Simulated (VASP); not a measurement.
Data:

```yaml
crystal:
  lattice:
    - [0.00000, 2.93303, 2.93303]
    - [2.93303, 0.00000, 2.93303]
    - [2.93303, 2.93303, 0.00000]
  atoms:
    - { symbol: Eu, position: [0.00000, 0.00000, 0.00000] }
    - { symbol: S, position: [0.50000, 0.50000, 0.50000] }
```

These are PBE GGA with D4 dispersion, VASP's PBE PAW potentials (set 64) (plane waves; VASP 6.6.1) values and carry that method's errors. Settings: 520 eV cut-off, 8×8×8 Γ-centred mesh, Gaussian smearing of 0.050 eV, potentials Eu_2 S.

The 4f electrons are frozen in the core of the lanthanide potential, so 4f levels, which can set the real gap, and their magnetism are missing.

Q: Give the stress tensor in GPa (positive for a compressed cell).

A: 
```
-1.72   0.00   0.00
 0.00  -1.72   0.00
 0.00   0.00  -1.72
```
The pressure is its mean diagonal, -1.72 GPa.

The compound is EuS in the rock salt structure. This cell is one point of a volume scan, at 1.03 of the reference volume.
